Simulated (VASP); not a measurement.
OSZICAR of a VASP run on SnS2:

OSZICAR:
```
       N       E                     dE             d eps       ncg     rms          rms(c)
DAV:   1     0.498615149536E+03    0.49862E+03   -0.26957E+04  1824   0.110E+03
DAV:   2    -0.900091287280E+01   -0.50762E+03   -0.49568E+03  2480   0.221E+02
DAV:   3    -0.665268187412E+02   -0.57526E+02   -0.56661E+02  2192   0.810E+01
DAV:   4    -0.687437156591E+02   -0.22169E+01   -0.22063E+01  2480   0.177E+01
DAV:   5    -0.688178563343E+02   -0.74141E-01   -0.74108E-01  2344   0.315E+00    0.193E+01
DAV:   6    -0.663304948173E+02    0.24874E+01   -0.53152E+00  2128   0.654E+00    0.136E+01
DAV:   7    -0.660942104578E+02    0.23628E+00   -0.28874E+00  2320   0.501E+00    0.200E+00
DAV:   8    -0.659941488404E+02    0.10006E+00   -0.53642E-01  2120   0.239E+00    0.160E+00
DAV:   9    -0.659972666337E+02   -0.31178E-02   -0.38657E-02  2512   0.704E-01    0.324E-01
DAV:  10    -0.659969217822E+02    0.34485E-03   -0.59262E-03  2160   0.254E-01    0.379E-01
DAV:  11    -0.659972197446E+02   -0.29796E-03   -0.11553E-03  2128   0.136E-01    0.125E-01
DAV:  12    -0.659972323862E+02   -0.12642E-04   -0.10782E-04  2328   0.407E-02    0.540E-02
DAV:  13    -0.659972593659E+02   -0.26980E-04   -0.87933E-05  2056   0.313E-02    0.139E-02
DAV:  14    -0.659972841142E+02   -0.24748E-04   -0.16161E-05  1368   0.165E-02    0.147E-02
DAV:  15    -0.659972937335E+02   -0.96192E-05   -0.66395E-06  1368   0.912E-03
   1 F= -.70600064E+02 E0= -.70600064E+02  d E =-.706001E+02
       N       E                     dE             d eps       ncg     rms          rms(c)
DAV:   1    -0.660026021534E+02   -0.53180E-02   -0.50712E-01  2016   0.234E+00    0.444E-01
DAV:   2    -0.660053271838E+02   -0.27250E-02   -0.31062E-02  2184   0.672E-01    0.150E-01
DAV:   3    -0.660051322124E+02    0.19497E-03   -0.70032E-04  2264   0.121E-01    0.107E-01
DAV:   4    -0.660050381825E+02    0.94030E-04   -0.29452E-04  2136   0.613E-02    0.665E-02
DAV:   5    -0.660050420054E+02   -0.38228E-05   -0.48551E-05  2056   0.299E-02
   2 F= -.70606971E+02 E0= -.70606971E+02  d E =-.690707E-02
       N       E                     dE             d eps       ncg     rms          rms(c)
DAV:   1    -0.659983671851E+02    0.66710E-02   -0.22823E+00  1872   0.496E+00    0.918E-01
DAV:   2    -0.660106142985E+02   -0.12247E-01   -0.13997E-01  2168   0.143E+00    0.310E-01
DAV:   3    -0.660097216239E+02    0.89267E-03   -0.31720E-03  2280   0.258E-01    0.225E-01
DAV:   4    -0.660092823040E+02    0.43932E-03   -0.12742E-03  2128   0.127E-01    0.140E-01
DAV:   5    -0.660092786972E+02    0.36069E-05   -0.21313E-04  2136   0.624E-02    0.643E-02
DAV:   6    -0.660092400384E+02    0.38659E-04   -0.40463E-04  2016   0.675E-02    0.403E-02
DAV:   7    -0.660092533438E+02   -0.13305E-04   -0.57324E-05  2136   0.299E-02    0.288E-02
DAV:   8    -0.660092752556E+02   -0.21912E-04   -0.14301E-05  1384   0.155E-02    0.192E-02
DAV:   9    -0.660092911488E+02   -0.15893E-04   -0.90729E-06  1360   0.117E-02    0.957E-03
DAV:  10    -0.660092969896E+02   -0.58407E-05   -0.16911E-06  1344   0.615E-03
   3 F= -.70609467E+02 E0= -.70609467E+02  d E =-.940246E-02
       N       E                     dE             d eps       ncg     rms          rms(c)
DAV:   1    -0.660083894048E+02    0.90174E-03   -0.25758E-01  1936   0.167E+00    0.334E-01
DAV:   2    -0.660098435541E+02   -0.14541E-02   -0.15969E-02  2168   0.482E-01    0.111E-01
DAV:   3    -0.660097622225E+02    0.81332E-04   -0.36164E-04  2264   0.866E-02    0.758E-02
DAV:   4    -0.660097234001E+02    0.38822E-04   -0.15786E-04  2120   0.451E-02    0.467E-02
DAV:   5    -0.660097276741E+02   -0.42741E-05   -0.26566E-05  1696   0.223E-02
   4 F= -.70610480E+02 E0= -.70610480E+02  d E =-.104154E-01
       N       E                     dE             d eps       ncg     rms          rms(c)
DAV:   1    -0.660176805941E+02   -0.79572E-02   -0.36324E-01  1848   0.202E+00    0.498E-01
DAV:   2    -0.660156485405E+02    0.20321E-02   -0.16200E-02  2128   0.569E-01    0.191E-01
DAV:   3    -0.660146267969E+02    0.10217E-02   -0.17285E-03  2264   0.149E-01    0.141E-01
DAV:   4    -0.660141709201E+02    0.45588E-03   -0.77455E-04  2216   0.100E-01    0.442E-02
DAV:   5    -0.660141188022E+02    0.52118E-04   -0.16475E-04  2392   0.465E-02    0.201E-02
DAV:   6    -0.660141243927E+02   -0.55905E-05   -0.81160E-06  1368   0.122E-02
   5 F= -.70613126E+02 E0= -.70613126E+02  d E =-.264642E-02
       N       E                     dE             d eps       ncg     rms          rms(c)
DAV:   1    -0.660182763301E+02   -0.41575E-02   -0.26910E-01  1840   0.174E+00    0.431E-01
DAV:   2    -0.660167272485E+02    0.15491E-02   -0.11768E-02  2128   0.484E-01    0.160E-01
DAV:   3    -0.660159644780E+02    0.76277E-03   -0.12670E-03  2288   0.127E-01    0.117E-01
DAV:   4    -0.660156455926E+02    0.31889E-03   -0.56914E-04  2192   0.862E-02    0.376E-02
DAV:   5    -0.660156298047E+02    0.15788E-04   -0.11915E-04  2328   0.396E-02    0.175E-02
DAV:   6    -0.660156448883E+02   -0.15084E-04   -0.59273E-06  1368   0.105E-02    0.131E-02
DAV:   7    -0.660156848622E+02   -0.39974E-04   -0.11341E-05  1472   0.110E-02    0.417E-03
DAV:   8    -0.660157103649E+02   -0.25503E-04   -0.35913E-06  1360   0.620E-03    0.307E-03
DAV:   9    -0.660157328637E+02   -0.22499E-04   -0.22778E-06  1384   0.512E-03    0.232E-03
DAV:  10    -0.660157605068E+02   -0.27643E-04   -0.58441E-06  1472   0.652E-03    0.995E-04
DAV:  11    -0.660157668045E+02   -0.62977E-05   -0.14559E-06  1352   0.349E-03
   6 F= -.70613264E+02 E0= -.70613264E+02  d E =-.278481E-02
       N       E                     dE             d eps       ncg     rms          rms(c)
DAV:   1    -0.660158325724E+02   -0.72066E-04   -0.52250E-02  1856   0.765E-01    0.192E-01
DAV:   2    -0.660155563211E+02    0.27625E-03   -0.22642E-03  2120   0.213E-01    0.705E-02
DAV:   3    -0.660154174087E+02    0.13891E-03   -0.24436E-04  2280   0.560E-02    0.519E-02
DAV:   4    -0.660153560979E+02    0.61311E-04   -0.10941E-04  2176   0.378E-02    0.165E-02
DAV:   5    -0.660153472250E+02    0.88730E-05   -0.17296E-05  1368   0.172E-02
   7 F= -.70613503E+02 E0= -.70613503E+02  d E =-.302365E-02
       N       E                     dE             d eps       ncg     rms          rms(c)
DAV:   1    -0.660152413561E+02    0.11474E-03   -0.17556E-03  1992   0.141E-01    0.375E-02
DAV:   2    -0.660152301188E+02    0.11237E-04   -0.75640E-05  2128   0.380E-02    0.124E-02
DAV:   3    -0.660152246872E+02    0.54316E-05   -0.73128E-06  1336   0.105E-02    0.815E-03
DAV:   4    -0.660152233580E+02    0.13292E-05   -0.86816E-06  1272   0.108E-02
   8 F= -.70613503E+02 E0= -.70613503E+02  d E =-.302344E-02
       N       E                     dE             d eps       ncg     rms          rms(c)
DAV:   1    -0.660161174238E+02   -0.89274E-03   -0.38535E-02  2032   0.690E-01    0.202E-01
DAV:   2    -0.660157935034E+02    0.32392E-03   -0.20181E-03  2128   0.231E-01    0.900E-02
DAV:   3    -0.660157257700E+02    0.67733E-04   -0.73606E-04  2208   0.983E-02    0.550E-02
DAV:   4    -0.660157022858E+02    0.23484E-04   -0.46847E-05  2016   0.328E-02    0.388E-02
DAV:   5    -0.660156760249E+02    0.26261E-04   -0.48276E-05  2104   0.288E-02    0.177E-02
DAV:   6    -0.660156645573E+02    0.11468E-04   -0.32179E-05  1792   0.190E-02    0.141E-02
DAV:   7    -0.660156661418E+02   -0.15845E-05   -0.37945E-06  1360   0.886E-03
   9 F= -.70613625E+02 E0= -.70613625E+02  d E =-.121602E-03
       N       E                     dE             d eps       ncg     rms          rms(c)
DAV:   1    -0.660157205272E+02   -0.55970E-04   -0.61492E-03  2048   0.275E-01    0.795E-02
DAV:   2    -0.660156751955E+02    0.45332E-04   -0.31294E-04  2136   0.917E-02    0.359E-02
DAV:   3    -0.660156680686E+02    0.71268E-05   -0.11703E-04  2176   0.395E-02    0.220E-02
DAV:   4    -0.660156656706E+02    0.23980E-05   -0.67062E-06  1328   0.134E-02
  10 F= -.70613752E+02 E0= -.70613752E+02  d E =-.248518E-03
```

Which electronic solver shows in the log?

It is blocked Davidson (ALGO = Normal, or the opening steps of other solvers). The INCAR had ALGO = Normal.

Can the final energy be trusted as converged?

Self-consistency was reached. It stopped with EDIFF = 1E-5, NELM = 100, NSW = 60 and EDIFFG = -0.03 after 10 ionic steps (PBE GGA with D3 dispersion (Becke-Johnson damping), plane waves, VASP's PBE PAW potentials (set 64)).

The cell is a sheet of five SnS2 layers (1T, 15 atoms) with vacuum, and the energies are for this whole cell.
